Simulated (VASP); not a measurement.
# PtF2 (Fm-3m) in VASP: further runs

The runs below take PtF2 through single point, with LDA+U.

All numbers are computed with VASP 6.6.1; they aren't measurements. Logs are shortened: lines on timing, memory, paths and dates and some standing lists are left out, and cuts for length are marked.

### 1 The structure

It takes space group Fm-3m (No. 225, cubic). The conventional cell has a = 5.105 Å, b = 5.105 Å, c = 5.105 Å, α = 90.00°, β = 90.00°, γ = 90.00°. Pt (site symmetry m-3m) has 8 F at 2.21 Å as nearest neighbours. F (site symmetry -43m) is surrounded by 4 Pt at 2.21 Å.

The cell comes from a database or a generator and needn't be the stable form of this composition.

### 2 Single point, LDA+U, collinear spin, zero start

Input file INCAR:

```
SYSTEM = PtF2
PREC = Accurate
ENCUT = 520
EDIFF = 1E-6
ISMEAR = 0
SIGMA = 0.05
LREAL = .False.
LASPH = .True.
NELM = 80
ALGO = Fast
ISIF = 2
LWAVE = .False.
LCHARG = .False.
ISPIN = 2
MAGMOM = 0 0 0
LORBIT = 11
LMAXMIX = 4
LDAU = .True.
LDAUTYPE = 2
LDAUL = 2 -1
LDAUU = 4 0
LDAUJ = 0 0
LDAUPRINT = 1
```

Input file KPOINTS:

```
Automatic mesh
0
Gamma
  6 6 6
  0 0 0
```

Input file POSCAR:

```
PtF2
1.0
    0.0000000000      2.5525506100      2.5525506100
    2.5525506100      0.0000000000      2.5525506100
    2.5525506100      2.5525506100      0.0000000000
Pt F
1 2
Direct
    0.0000000000      0.0000000000      0.0000000000
    0.2500000000      0.2500000000      0.2500000000
    0.7500000000      0.7500000000      0.7500000000
```

Potentials or basis: VASP PAW LDA potentials, release 64 (Pt, F).

Launch:

```sh
cat potpaw_LDA.64/Pt/POTCAR potpaw_LDA.64/F/POTCAR > POTCAR
mpirun -np 1 vasp_std > vasp.out
```

OUTCAR:

```text
SYSTEM = PtF2
   PREC = Accurate
   ENCUT = 520
   EDIFF = 1E-6
   ISMEAR = 0
   LREAL = .False.
   LASPH = .True.
   NELM = 80
   ISIF = 2
   ISPIN = 2
   LORBIT = 11

 ion  position               nearest neighbor table
   1  0.000  0.000  0.000-   3 2.21   3 2.21   3 2.21   2 2.21   3 2.21   2 2.21   2 2.21   2 2.21

   2  0.250  0.250  0.250-   1 2.21   1 2.21   1 2.21   1 2.21
   3  0.750  0.750  0.750-   1 2.21   1 2.21   1 2.21   1 2.21

  LATTYP: Found a face centered cubic cell.
 ALAT       =     5.1051012200

  Lattice vectors:

 A1 = (   0.0000000000,   2.5525506100,   2.5525506100)
 A2 = (   2.5525506100,   0.0000000000,   2.5525506100)
 A3 = (   2.5525506100,   2.5525506100,   0.0000000000)

Analysis of symmetry for initial positions (statically):
=====================================================================
 Subroutine PRICEL returns:
 Original cell was already a primitive cell.

 Routine SETGRP: Setting up the symmetry group for a
 face centered cubic supercell.

 Subroutine GETGRP returns: Found 48 space group operations
 (whereof 48 operations were pure point group operations)
 out of a pool of 48 trial point group operations.

The static configuration has the point symmetry O_h .

Analysis of symmetry for dynamics (positions and initial velocities):
=====================================================================
 Subroutine PRICEL returns:
 Original cell was already a primitive cell.

 Routine SETGRP: Setting up the symmetry group for a
 face centered cubic supercell.

 Subroutine GETGRP returns: Found 48 space group operations
 (whereof 48 operations were pure point group operations)
 out of a pool of 48 trial point group operations.

The dynamic configuration has the point symmetry O_h .

Analysis of structural, dynamic, and magnetic symmetry:
=====================================================================
 Subroutine PRICEL returns:
 Original cell was already a primitive cell.

 Routine SETGRP: Setting up the symmetry group for a
 face centered cubic supercell.

 Subroutine GETGRP returns: Found 48 space group operations
 (whereof 48 operations were pure point group operations)
 out of a pool of 48 trial point group operations.

The overall configuration has the point symmetry O_h .

 Subroutine INISYM returns: Found 48 space group operations
 (whereof 48 operations are pure point group operations),
 and found     1 'primitive' translations

----------------------------------------------------------------------------------------

                                     Primitive cell

  volume of cell :      33.2624

  direct lattice vectors                    reciprocal lattice vectors
     0.000000000  2.552550610  2.552550610    -0.195882502  0.195882502  0.195882502
     2.552550610  0.000000000  2.552550610     0.195882502 -0.195882502  0.195882502
     2.552550610  2.552550610  0.000000000     0.195882502  0.195882502 -0.195882502

  length of vectors
     3.609851691  3.609851691  3.609851691     0.339278446  0.339278446  0.339278446

  position of ions in fractional coordinates (direct lattice)
     0.000000000  0.000000000  0.000000000
     0.250000000  0.250000000  0.250000000
     0.750000000  0.750000000  0.750000000

  ion indices of the primitive-cell ions
   primitive index   ion index
                 1           1
                 2           2
                 3           3

----------------------------------------------------------------------------------------

 KPOINTS: Automatic mesh

Automatic generation of k-mesh.
 Grid dimensions read from file:
[... 77 lines left out ...]
  volume/ion in A,a.u.               =      11.09        74.82
  Fermi-wavevector in a.u.,A,eV,Ry     =   1.468343  2.774766 29.334589  2.156032
  Thomas-Fermi vector in A             =   2.583852
   LORBIT       =     11    0 simple, 1 ext, 2 COOP (PROOUT), +10 PAW based schemes
 LDA+U is selected, type is set to LDAUTYPE =  2
   angular momentum for each species LDAUL =     2   -1
   U (eV)           for each species LDAUU =   4.0  0.0
   J (eV)           for each species LDAUJ =   0.0  0.0
   GGA     = CA    functional components
   LHFCALC =     F    Hartree Fock is set to
   AEXX    =    0.0000 exact exchange contribution
   IVDW    =     0    specifies the selected vdW correction
   LEPSILON=     F    determine dielectric tensor
   LRPA    =     F    only Hartree local field effects (RPA)
 spin polarized calculation
 RMM-DIIS sequential band-by-band and
 Gauss-broadening in eV      SIGMA  =   0.05
  energy-cutoff  :      520.00
  volume of cell :       33.26
 maximum number of plane-waves:       934
   NGX = 13   NGY = 13   NGZ = 13

 number of electron      23.9999986 magnetization       0.0003893

atom =   1  type =  1  l = 2

 onsite density matrix

spin component  1

  0.7722  0.0000 -0.0000  0.0000 -0.0000
  0.0000  0.7722 -0.0000  0.0000 -0.0000
 -0.0000 -0.0000  0.9500 -0.0000 -0.0000
  0.0000  0.0000 -0.0000  0.7722  0.0000
 -0.0000 -0.0000 -0.0000  0.0000  0.9500

spin component  2

  0.7723 -0.0000 -0.0000  0.0000 -0.0000
 -0.0000  0.7723 -0.0000  0.0000 -0.0000
 -0.0000 -0.0000  0.9500 -0.0000 -0.0000
  0.0000  0.0000 -0.0000  0.7723  0.0000
 -0.0000 -0.0000 -0.0000  0.0000  0.9500

 occupancies and eigenvectors

  o =  0.7722  v =  0.0000 -0.9762  0.0000  0.2169  0.0000  0.0000  0.0000  0.0000  0.0000  0.0000      0.0000  0.0000  0.0000  0.0000  0.0000  0.0000  0.0000  0.0000  0.0000  0.0000
  o =  0.7722  v =  0.0000  0.2169 -0.0000  0.9762  0.0000  0.0000  0.0000  0.0000  0.0000  0.0000      0.0000  0.0000  0.0000  0.0000  0.0000  0.0000  0.0000  0.0000  0.0000  0.0000
  o =  0.7722  v =  1.0000  0.0000  0.0000  0.0000  0.0000  0.0000  0.0000  0.0000  0.0000  0.0000      0.0000  0.0000  0.0000  0.0000  0.0000  0.0000  0.0000  0.0000  0.0000  0.0000
  o =  0.7723  v =  0.0000  0.0000  0.0000  0.0000  0.0000  0.0000 -0.0663  0.0000  0.9978 -0.0000      0.0000  0.0000  0.0000  0.0000  0.0000  0.0000  0.0000  0.0000  0.0000  0.0000
  o =  0.7723  v =  0.0000  0.0000  0.0000  0.0000  0.0000  0.0000 -0.9978  0.0000 -0.0663  0.0000      0.0000  0.0000  0.0000  0.0000  0.0000  0.0000  0.0000  0.0000  0.0000  0.0000
  o =  0.7723  v =  0.0000  0.0000  0.0000  0.0000  0.0000  1.0000  0.0000  0.0000  0.0000  0.0000      0.0000  0.0000  0.0000  0.0000  0.0000  0.0000  0.0000  0.0000  0.0000  0.0000
  o =  0.9500  v =  0.0000  0.0000  0.0000  0.0000  0.0000  0.0000  0.0000  0.9996 -0.0000  0.0278      0.0000  0.0000  0.0000  0.0000  0.0000  0.0000  0.0000  0.0000  0.0000  0.0000
  o =  0.9500  v =  0.0000  0.0000  0.0000  0.0000  0.0000  0.0000 -0.0000  0.0278 -0.0000 -0.9996      0.0000  0.0000  0.0000  0.0000  0.0000  0.0000  0.0000  0.0000  0.0000  0.0000
  o =  0.9500  v =  0.0000 -0.0000 -0.9992 -0.0000 -0.0394  0.0000  0.0000  0.0000  0.0000  0.0000      0.0000  0.0000  0.0000  0.0000  0.0000  0.0000  0.0000  0.0000  0.0000  0.0000
  o =  0.9500  v =  0.0000  0.0000 -0.0394 -0.0000  0.9992  0.0000  0.0000  0.0000  0.0000  0.0000      0.0000  0.0000  0.0000  0.0000  0.0000  0.0000  0.0000  0.0000  0.0000  0.0000

 number of electron      23.9999986 magnetization      -0.0000480

 Free energy of the ion-electron system (eV)
  ---------------------------------------------------
  ext. energy  EPLUGINS =         0.00000000
  ---------------------------------------------------
  free energy    TOTEN  =       -10.23778503 eV

  energy without entropy =      -10.23135448  energy(sigma->0) =      -10.23456975

 E-fermi :   5.6649     XC(G=0): -12.2441

 val. band max:        5.6524048545   @ k =  -0.1667   0.1667   0.0000
 cond. band min:       5.6649009360   @ k =  -0.3333   0.3333   0.0000
 fundamental gap:      0.0124960815
 Fermi energy:         5.6648987421

 spin component 1

 k-point     1 :       0.0000    0.0000    0.0000
  band No.  band energies     occupation
      1     -19.3741      1.00000
      2     -17.7281      1.00000
      3      -2.9560      1.00000
      4      -2.9560      1.00000
      5      -2.9560      1.00000
      6       0.6563      1.00000
[... 280 lines left out ...]
      2     -18.4141      1.00000
      3      -3.2510      1.00000
      4      -2.2192      1.00000
      5      -1.2524      1.00000
      6      -0.6320      1.00000
[... 8 lines left out ...]
     15      15.2353      0.00000
     16      15.4267      0.00000
 Fermi energy:         5.6648987421

 spin component 2

 k-point     1 :       0.0000    0.0000    0.0000
  band No.  band energies     occupation
      1     -19.3742      1.00000
      2     -17.7281      1.00000
      3      -2.9560      1.00000
      4      -2.9560      1.00000
      5      -2.9560      1.00000
      6       0.6563      1.00000
[... 281 lines left out ...]
      3      -3.2510      1.00000
      4      -2.2193      1.00000
      5      -1.2524      1.00000
      6      -0.6320      1.00000
[... 8 lines left out ...]
     15      15.2354      0.00000
     16      15.4267      0.00000

------------------------ aborting loop because EDIFF is reached ----------------------------------------

  FORCE on cell =-STRESS in cart. coord.  units (eV):
  Direction    XX          YY          ZZ          XY          YZ          ZX
  --------------------------------------------------------------------------------------
  -------------------------------------------------------------------------------------
  Total        2.7506033      2.7506033      2.7506033      0.0000000     -0.0000000      0.0000000
  in kB      132.4907185    132.4907185    132.4907185      0.0000000     -0.0000000      0.0000000
  external PRESSURE =     132.4907185 kB  Pullay stress =       0.0000000 kB

 VOLUME and BASIS-vectors are now :
 -----------------------------------------------------------------------------
  energy-cutoff  :      520.00
  volume of cell :       33.26
      direct lattice vectors                 reciprocal lattice vectors
     0.000000000  2.552550610  2.552550610    -0.195882502  0.195882502  0.195882502
     2.552550610  0.000000000  2.552550610     0.195882502 -0.195882502  0.195882502
     2.552550610  2.552550610  0.000000000     0.195882502  0.195882502 -0.195882502

 POSITION                                       TOTAL-FORCE (eV/Angst)
 -----------------------------------------------------------------------------------
      0.00000      0.00000      0.00000         0.000000     -0.000000     -0.000000
      1.27628      1.27628      1.27628        -0.000000      0.000000      0.000000
      3.82883      3.82883      3.82883         0.000000      0.000000     -0.000000
 -----------------------------------------------------------------------------------
    total drift:                                0.000000      0.000000      0.000000

  FREE ENERGIE OF THE ION-ELECTRON SYSTEM (eV)
  ---------------------------------------------------
  free  energy   TOTEN  =       -10.2377850253 eV

  energy  without entropy=      -10.2313544798  energy(sigma->0) =      -10.23456975

 total charge

# of ion       s       p       d       tot
------------------------------------------
    1        0.357   0.372   8.378   9.107
    2        1.753   4.249   0.000   6.002
    3        1.753   4.249   0.000   6.002
--------------------------------------------------
tot          3.863   8.871   8.378  21.111

 magnetization (x)

# of ion       s       p       d       tot
------------------------------------------
    1       -0.000  -0.000  -0.000  -0.000
    2       -0.000  -0.000   0.000  -0.000
    3       -0.000  -0.000   0.000  -0.000
--------------------------------------------------
tot         -0.000  -0.000  -0.000  -0.000
```

It took 26 s on 1 thread of AMD EPYC 7R13 (Zen 3), shared host; peak memory 0.12 GiB.

Results:

```
Free energy                                           : -10.2378 eV
Pressure                                              : 13.2 GPa
Band gap on the k mesh                                : none (metal or under the smearing width)
Net moment                                            : 0.00 μB per cell
Valence electrons inside the program's atomic spheres : Pt 9.11; F 6.00
```

Eigenvalues of the final occupation matrices:
```tsv
site	spin	trace	eigenvalues
site 1 d	1	4.22	0.77 0.77 0.77 0.95 0.95
site 1 d	2	4.22	0.77 0.77 0.77 0.95 0.95
```

Spin-orbit coupling is left out, which matters for the levels of Pt.

### 3 Single point, LDA+U, collinear spin, random start

Input file INCAR:

```
PREC     = Accurate       # precision mode
ENCUT    = 520            # plane-wave cutoff, eV
EDIFF    = 1E-7           # SCF threshold, eV
ISMEAR   = 0              # smearing method
SIGMA    = 0.05           # smearing width, eV
LREAL    = False          # projectors in reciprocal space
LASPH    = True           # aspherical terms in the spheres
NELM     = 100            # most SCF steps
ALGO     = Fast           # electronic algorithm
ISIF     = 2              # what is computed and relaxed
LWAVE    = False          # write WAVECAR
LCHARG   = True           # write CHGCAR
ISPIN    = 2              # spin polarisation
MAGMOM   = 0.44 0 0       # initial moments
LORBIT   = 11             # projections on sites
LMAXMIX  = 4              # l up to which the mixer works
LDAU     = True           # DFT+U
LDAUTYPE = 2            
LDAUL    = 2 -1           # shell
LDAUU    = 4 0            # U, eV
LDAUJ    = 0 0          
LDAUPRINT= 1            
GGA      = CA             # functional
LELF     = True           # ELF
LVHAR    = True         
NBANDS   = 23             # bands
```

Input file KPOINTS:

```
Automatic mesh
0
Gamma
  6 6 6
```

POSCAR is that of step 2.

Potentials or basis: VASP PAW LDA potentials, release 64 (Pt, F).

Launch:

```sh
cat potpaw_LDA.64/Pt/POTCAR potpaw_LDA.64/F/POTCAR > POTCAR
mpirun -np 1 vasp_std > vasp.out
```

Run time: 50 s. Hardware: 1 thread of AMD EPYC 7R13 (Zen 3), shared host; peak memory 0.12 GiB.

Results (log left out):

```yaml
Free_energy: -10.8430 eV
Pressure: 18.3 GPa
Band_gap_on_the_k_mesh: none (metal or under the smearing width)
Net_moment: 2.01 μB per cell
Site_moments: Pt +1.58; F +0.22 μB
Valence_electrons_inside_the_program's_atomic_spheres: Pt 9.04; F 6.03
```

Levels at points of the mesh, in eV from the Fermi level:
Spin up:
| k point | band 9 | band 10 | band 11 | band 12 | band 13 | band 14 | band 15 | band 16 | band 17 | band 18 |
| --- | --- | --- | --- | --- | --- | --- | --- | --- | --- | --- |
| (0.00, 0.00, 0.00) | -4.30 | -4.30 | -0.81 | -0.81 | -0.81 | 0.00 | 10.96 | 10.96 | 10.96 | 15.82 |
| (0.50, 0.00, 0.00) | -4.12 | -4.12 | -3.86 | -1.18 | -1.18 | 4.85 | 6.06 | 13.84 | 13.84 | 17.00 |
| (0.50, 0.50, 0.00) | -3.96 | -3.79 | -3.73 | -1.94 | -1.94 | 5.96 | 7.90 | 9.66 | 12.85 | 12.85 |
Spin down:
```csv
k point,band 7,band 8,band 9,band 10,band 11,band 12,band 13,band 14,band 15,band 16
"(0.00, 0.00, 0.00)",-5.10,-5.10,-3.66,-3.66,0.33,1.52,1.52,1.52,11.14,11.14
"(0.50, 0.00, 0.00)",-6.10,-6.10,-3.18,-3.18,-0.88,0.97,0.97,5.35,6.24,14.16
"(0.50, 0.50, 0.00)",-5.83,-4.60,-3.12,-3.12,-1.04,0.36,0.36,6.49,8.13,9.84
```

Eigenvalues of the final occupation matrices:
```
    site  spin  trace               eigenvalues
site 1 d     1   4.96  0.96 0.96 1.01 1.01 1.01
site 1 d     2   3.38  0.49 0.49 0.49 0.95 0.95
```

The run has no spin-orbit coupling, so splittings on Pt are missing. The state reached can hang on the start; a lower one may exist.

### 4 Single point, LDA+U, collinear spin, ferromagnetic start

Input file INCAR:

```
SYSTEM = PtF2
ALGO = Fast
EDIFF = 1E-6
ENCUT = 520
ISIF = 2
ISMEAR = 0
ISPIN = 2
LASPH = .True.
LCHARG = .False.
LDAU = .True.
LDAUJ = 0 0
LDAUL = 2 -1
LDAUPRINT = 1
LDAUTYPE = 2
LDAUU = 4 0
LMAXMIX = 4
LORBIT = 11
LREAL = .False.
LWAVE = .False.
MAGMOM = 0.5 0 0
NBANDS = 23
NELM = 80
NUPDOWN = 4
PREC = Accurate
SIGMA = 0.05
```

Input file KPOINTS:

```
k-points
0
Gamma
  6 6 6
  0 0 0
```

POSCAR is that of step 3.

Launch:

```sh
cat potpaw_LDA.64/Pt/POTCAR potpaw_LDA.64/F/POTCAR > POTCAR
mpirun -np 1 vasp_std > vasp.out
```

Wall time 44 s (1 thread of AMD EPYC 7R13 (Zen 3), shared host); peak memory 0.12 GiB.

Results (log left out):

* Free energy: -6.3091 eV
* Pressure: 46.2 GPa
* Net moment: 4.00 μB per cell
* Site moments: Pt +2.87; F +0.45 μB
* Valence electrons inside the program's atomic spheres: Pt 8.76; F 6.05

Eigenvalues of the final occupation matrices:
```tsv
site	spin	trace	eigenvalues
site 1 d	1	4.97	0.96 0.96 1.02 1.02 1.02
site 1 d	2	2.58	0.23 0.23 0.23 0.95 0.95
```

Caveat: the moment is held away from its start; the pressure on the cell as given is tens of GPa; the total moment is fixed, so each spin has its own Fermi level. The run has no spin-orbit coupling, so splittings on Pt are missing.

### 5 The runs side by side

```tsv
spin	fixed moment (μB)	further INCAR settings	gap on the mesh (eV)	pressure (GPa)	moment (μB)
collinear, zero start	-	ALGO = Fast; EDIFF = 1e-06	none	13.2	0.00
collinear, random start	-	ALGO = Fast; EDIFF = 1e-07; NBANDS = 23	none	18.3	2.01
collinear, ferromagnetic start	4	ALGO = Fast; EDIFF = 1e-06; NBANDS = 23	-	46.2	4.00
```

Alike in all rows: task single point; level LDA+U; potentials or basis VASP PAW LDA potentials, release 64 (Pt, F); Pt d U = 4 eV; cell as given; k mesh 6 × 6 × 6; cutoff (eV) 520; smearing gaussian 0.05 eV.

Caveats: the moment is held away from its start (some runs); the pressure on the cell as given is tens of GPa (some runs); the total moment is fixed, so each spin has its own Fermi level (some runs).

Total energies depend on the potentials used, so only differences within one code and one set of settings carry meaning.
